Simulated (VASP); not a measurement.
# YbS in VASP: further runs

The runs below take YbS through single point, with PBEsol.

All numbers are computed with VASP 6.6.1; they aren't measurements. Logs are shortened: lines on timing, memory, paths and dates and some standing lists are left out, and cuts for length are marked.

### 1 The cell of the first run

The structure is cubic, space group F-43m (No. 216). Conventional cell: a = 6.171 Å, b = 6.171 Å, c = 6.171 Å, α = 90.00°, β = 90.00°, γ = 90.00°. Yb (site symmetry -43m) has 4 S at 2.67 Å within 3.5 Å. Within 3.5 Å of S (site symmetry -43m) lie 4 Yb at 2.67 Å.

### 2 Single point, PBEsol (29.37 Å³/atom)

File INCAR:

```
SYSTEM = YbS
ALGO = Normal
EDIFF = 1E-6
ENCUT = 520
GGA = PS
ISIF = 2
ISMEAR = 0
LASPH = .True.
LCHARG = .False.
LREAL = .False.
LWAVE = .False.
NBANDS = 22
NELM = 80
PREC = Accurate
SIGMA = 0.05
```

File KPOINTS:

```
k-points
0
Gamma
  8 8 8
  0 0 0
```

File POSCAR:

```
YbS
1.0
    0.0000000000      3.0852733542      3.0852733542
    3.0852733542      0.0000000000      3.0852733542
    3.0852733542      3.0852733542      0.0000000000
Yb S
1 1
Direct
    0.0000000000      0.0000000000      0.0000000000
    0.2500000000      0.2500000000      0.2500000000
```

Potentials or basis: VASP PAW PBE potentials, release 64 (Yb, S).

Started as:

```sh
cat potpaw_PBE.64/Yb/POTCAR potpaw_PBE.64/S/POTCAR > POTCAR
mpirun -np 1 vasp_std > vasp.out
```

OUTCAR:

```text
SYSTEM = YbS
   EDIFF = 1E-6
   ENCUT = 520
   GGA = PS
   ISIF = 2
   ISMEAR = 0
   LASPH = .True.
   LREAL = .False.
   NELM = 80
   PREC = Accurate

 ion  position               nearest neighbor table
   1  0.000  0.000  0.000-   2 2.67   2 2.67   2 2.67   2 2.67
   2  0.250  0.250  0.250-   1 2.67   1 2.67   1 2.67   1 2.67

  LATTYP: Found a face centered cubic cell.
 ALAT       =     6.1705467084

  Lattice vectors:

 A1 = (   0.0000000000,   3.0852733542,   3.0852733542)
 A2 = (   3.0852733542,   0.0000000000,   3.0852733542)
 A3 = (   3.0852733542,   3.0852733542,   0.0000000000)

Analysis of symmetry for initial positions (statically):
=====================================================================
 Subroutine PRICEL returns:
 Original cell was already a primitive cell.

 Routine SETGRP: Setting up the symmetry group for a
 face centered cubic supercell.

 Subroutine GETGRP returns: Found 24 space group operations
 (whereof 24 operations were pure point group operations)
 out of a pool of 48 trial point group operations.

The static configuration has the point symmetry T_d .

Analysis of symmetry for dynamics (positions and initial velocities):
=====================================================================
 Subroutine PRICEL returns:
 Original cell was already a primitive cell.

 Routine SETGRP: Setting up the symmetry group for a
 face centered cubic supercell.

 Subroutine GETGRP returns: Found 24 space group operations
 (whereof 24 operations were pure point group operations)
 out of a pool of 48 trial point group operations.

The dynamic configuration has the point symmetry T_d .

 Subroutine INISYM returns: Found 24 space group operations
 (whereof 24 operations are pure point group operations),
 and found     1 'primitive' translations

----------------------------------------------------------------------------------------

                                     Primitive cell

  volume of cell :      58.7369

  direct lattice vectors                    reciprocal lattice vectors
     0.000000000  3.085273354  3.085273354    -0.162060195  0.162060195  0.162060195
     3.085273354  0.000000000  3.085273354     0.162060195 -0.162060195  0.162060195
     3.085273354  3.085273354  0.000000000     0.162060195  0.162060195 -0.162060195

  length of vectors
     4.363235421  4.363235421  4.363235421     0.280696491  0.280696491  0.280696491

  position of ions in fractional coordinates (direct lattice)
     0.000000000  0.000000000  0.000000000
     0.250000000  0.250000000  0.250000000

  ion indices of the primitive-cell ions
   primitive index   ion index
                 1           1
                 2           2

----------------------------------------------------------------------------------------

 KPOINTS: k-points

Automatic generation of k-mesh.
 Grid dimensions read from file:
 generate k-points for:    8    8    8

 Generating k-lattice:

  Cartesian coordinates                     Fractional coordinates (reciprocal lattice)
    -0.020257524  0.020257524  0.020257524     0.125000000  0.000000000  0.000000000
     0.020257524 -0.020257524  0.020257524     0.000000000  0.125000000  0.000000000
     0.020257524  0.020257524 -0.020257524     0.000000000  0.000000000  0.125000000

  Length of vectors
     0.035087061  0.035087061  0.035087061

  Shift w.r.t. Gamma in fractional coordinates (k-lattice)
     0.000000000  0.000000000  0.000000000

 Subroutine IBZKPT returns following result:
 ===========================================

 Found     29 irreducible k-points:

 Following reciprocal coordinates:
            Coordinates               Weight
  0.000000  0.000000  0.000000      1.000000
  0.125000  0.000000  0.000000      8.000000
  0.250000  0.000000  0.000000      8.000000
  0.375000  0.000000  0.000000      8.000000
  0.500000  0.000000  0.000000      4.000000
  0.125000  0.125000  0.000000      6.000000
[... 16 lines left out ...]
  0.500000  0.250000  0.125000     48.000000
 -0.375000  0.250000  0.125000     24.000000
 [... further k-points ...]
   k-points           NKPTS =     29   k-points in BZ     NKDIM =     29   number of bands    NBANDS=     22
   number of dos      NEDOS =    301   number of ions     NIONS =      2
   total plane-waves  NPLWV =  32768
   dimension x,y,z NGX =    32 NGY =   32 NGZ =   32
   dimension x,y,z NGXF=    64 NGYF=   64 NGZF=   64
   ions per type =               1   1
   NGX,Y,Z   is equivalent  to a cutoff of  12.19, 12.19, 12.19 a.u.
   NGXF,Y,Z  is equivalent  to a cutoff of  24.38, 24.38, 24.38 a.u.
 SYSTEM =  YbS
   PREC   = accura    normal or accurate (medium, high low for compatibility)
   ISTART =      0    job   : 0-new  1-cont  2-samecut
   ICHARG =      2    charge: 1-file 2-atom 10-const
   ISPIN  =      1    spin polarized calculation?
   LNONCOLLINEAR =      F non collinear calculations
   LSORBIT =      F    spin-orbit coupling
   LASPH  =      T    aspherical Exc in radial PAW
   ENCUT  =  520.0 eV  38.22 Ry    6.18 a.u.   8.11  8.11  8.11*2*pi/ulx,y,z
   NELM   =     80;   NELMIN=  2; NELMDL= -5     # of ELM steps
   EDIFF  = 0.1E-05   stopping-criterion for ELM
   LREAL  =      F    real-space projection
   EDIFFG = 0.1E-04   stopping-criterion for IOM
   NSW    =      0    number of steps for IOM
   IBRION =     -1    ionic relax: 0-MD 1-quasi-New 2-CG
   NFREE  =      0    steps in history (QN), initial steepest desc. (CG)
   ISIF   =      2    stress and relaxation
   ISYM   =      2    0-nonsym 1-usesym 2-fastsym
   POTIM  = 0.5000    time-step for ionic-motion
   TEBEG  =    0.0;   TEEND  =   0.0 temperature during run
   PSTRESS=    0.0 pullay stress
   NELECT =      30.0000    total number of electrons
   NUPDOWN=      -1.0000    fix difference up-down
   EMIN   =  10.00;   EMAX   =-10.00  energy-range for DOS
   EFERMI =   0.00;   METHOD = LEGACY
   ISMEAR =     0;   SIGMA  =   0.05  broadening in eV -4-tet -1-fermi 0-gaus
   EFERMI_NEDOS =   21; number of points for ismear=-14 and -15
   IALGO  =     38    algorithm
   IMIX   =      4    mixing-type and parameters
     AMIX     =   0.40;   BMIX     =  1.00
     AMIX_MAG =   1.60;   BMIX_MAG =  1.00
  volume/ion in A,a.u.               =      29.37       198.19
  Fermi-wavevector in a.u.,A,eV,Ry     =   1.308614  2.472922 23.299581  1.712471
  Thomas-Fermi vector in A             =   2.439269
   LORBIT       =      0    0 simple, 1 ext, 2 COOP (PROOUT), +10 PAW based schemes
   GGA     = PS    functional components
   LHFCALC =     F    Hartree Fock is set to
   AEXX    =    0.0000 exact exchange contribution
   IVDW    =     0    specifies the selected vdW correction
   LEPSILON=     F    determine dielectric tensor
   LRPA    =     F    only Hartree local field effects (RPA)
 non-spin polarized calculation
 Gauss-broadening in eV      SIGMA  =   0.05
  energy-cutoff  :      520.00
  volume of cell :       58.74
 maximum number of plane-waves:      1604
   NGX = 17   NGY = 17   NGZ = 17

 number of electron      29.9999996 magnetization

 Free energy of the ion-electron system (eV)
  ---------------------------------------------------
  ext. energy  EPLUGINS =         0.00000000
  ---------------------------------------------------
  free energy    TOTEN  =       -11.86443796 eV

  energy without entropy =      -11.86443754  energy(sigma->0) =      -11.86443775

 E-fermi :   2.8887     XC(G=0):  -9.0649

 val. band max:        2.7283082097   @ k =  -0.2500   0.2500   0.0000
 cond. band min:       3.0190184230   @ k =   0.5000   0.5000   0.0000
 fundamental gap:      0.2907102134
 Fermi energy:         2.8886969836

 k-point     1 :       0.0000    0.0000    0.0000
  band No.  band energies     occupation
      1     -48.8011      2.00000
      2     -21.2142      2.00000
      3     -21.2142      2.00000
      4     -21.2142      2.00000
      5     -10.8376      2.00000
      6      -1.0815      2.00000
[... 14 lines left out ...]
     21       8.4559      0.00000
     22      10.4474      0.00000

 k-point     2 :       0.1250    0.0000    0.0000
  band No.  band energies     occupation
      1     -48.8009      2.00000
      2     -21.2313      2.00000
      3     -21.2163      2.00000
      4     -21.2163      2.00000
      5     -10.7665      2.00000
      6      -1.3282      2.00000
[... 14 lines left out ...]
     21       8.8267      0.00000
     22       9.3904      0.00000

 k-point     3 :       0.2500    0.0000    0.0000
  band No.  band energies     occupation
      1     -48.8002      2.00000
      2     -21.2721      2.00000
      3     -21.2214      2.00000
      4     -21.2214      2.00000
      5     -10.5947      2.00000
      6      -1.7266      2.00000
[... 14 lines left out ...]
     21       8.7669      0.00000
     22       8.7669      0.00000

 k-point     4 :       0.3750    0.0000    0.0000
  band No.  band energies     occupation
      1     -48.7996      2.00000
      2     -21.3121      2.00000
      3     -21.2264      2.00000
      4     -21.2264      2.00000
      5     -10.4231      2.00000
      6      -1.9642      2.00000
[... 14 lines left out ...]
     21       7.8955      0.00000
     22       8.9884      0.00000

 k-point     5 :       0.5000    0.0000    0.0000
  band No.  band energies     occupation
      1     -48.7993      2.00000
      2     -21.3284      2.00000
      3     -21.2286      2.00000
      4     -21.2286      2.00000
      5     -10.3522      2.00000
      6      -2.0284      2.00000
[... 417 lines left out ...]
 k-point    22 :       0.3750    0.2500    0.1250
  band No.  band energies     occupation
      1     -48.7997      2.00000
      2     -21.2861      2.00000
      3     -21.2388      2.00000
      4     -21.2276      2.00000
      5     -10.4661      2.00000
      6      -1.8849      2.00000
[... 14 lines left out ...]
     21       8.7393      0.00000
     22       9.3916      0.00000

 k-point    23 :       0.5000    0.2500    0.1250
  band No.  band energies     occupation
      1     -48.7992      2.00000
      2     -21.3092      2.00000
      3     -21.2501      2.00000
      4     -21.2333      2.00000
      5     -10.3280      2.00000
      6      -1.8934      2.00000
[... 14 lines left out ...]
     21       8.5411      0.00000
     22       9.5940      0.00000

 k-point    24 :      -0.3750    0.2500    0.1250
  band No.  band energies     occupation
      1     -48.7990      2.00000
      2     -21.3189      2.00000
      3     -21.2541      2.00000
      4     -21.2362      2.00000
      5     -10.2710      2.00000
      6      -1.8351      2.00000
[... 14 lines left out ...]
     21       8.3500      0.00000
     22      10.2039      0.00000

 [... further k-points ...]
[... 5 lines left out ...]
  --------------------------------------------------------------------------------------
  -------------------------------------------------------------------------------------
  Total       -0.3910052     -0.3910052     -0.3910052      0.0000000     -0.0000000     -0.0000000
  in kB      -10.6655235    -10.6655235    -10.6655235      0.0000000     -0.0000000     -0.0000000
  external PRESSURE =     -10.6655235 kB  Pullay stress =       0.0000000 kB

 VOLUME and BASIS-vectors are now :
 -----------------------------------------------------------------------------
  energy-cutoff  :      520.00
  volume of cell :       58.74
      direct lattice vectors                 reciprocal lattice vectors
     0.000000000  3.085273354  3.085273354    -0.162060195  0.162060195  0.162060195
     3.085273354  0.000000000  3.085273354     0.162060195 -0.162060195  0.162060195
     3.085273354  3.085273354  0.000000000     0.162060195  0.162060195 -0.162060195

 POSITION                                       TOTAL-FORCE (eV/Angst)
 -----------------------------------------------------------------------------------
      0.00000      0.00000      0.00000         0.000000      0.000000     -0.000000
      1.54264      1.54264      1.54264        -0.000000     -0.000000      0.000000
 -----------------------------------------------------------------------------------
    total drift:                               -0.000000     -0.000000      0.000000

  FREE ENERGIE OF THE ION-ELECTRON SYSTEM (eV)
  ---------------------------------------------------
  free  energy   TOTEN  =       -11.8644379589 eV

  energy  without entropy=      -11.8644375366  energy(sigma->0) =      -11.86443775
```

Wall time 60 s (1 thread of Intel Xeon Platinum 8259CL at 2.50GHz (Skylake/Cascade Lake), shared host); peak memory 0.21 GiB.

What came out:

```
Free energy            : -11.8644 eV
Pressure               : -1.1 GPa
Band gap on the k mesh : 0.29 eV (least direct gap 0.30 eV)
```

Caveat: the cell differs from its parent crystal (volume scaled by 1.020); the PAW data sets were made with another functional, which shifts forces and pressure a little; spin-orbit coupling is left out, which moves the levels of the heavy elements; without U or exact exchange the f levels are misplaced, which can shift volumes. A k mesh can miss the band edges.

(Part 1 of 2 ends here.)
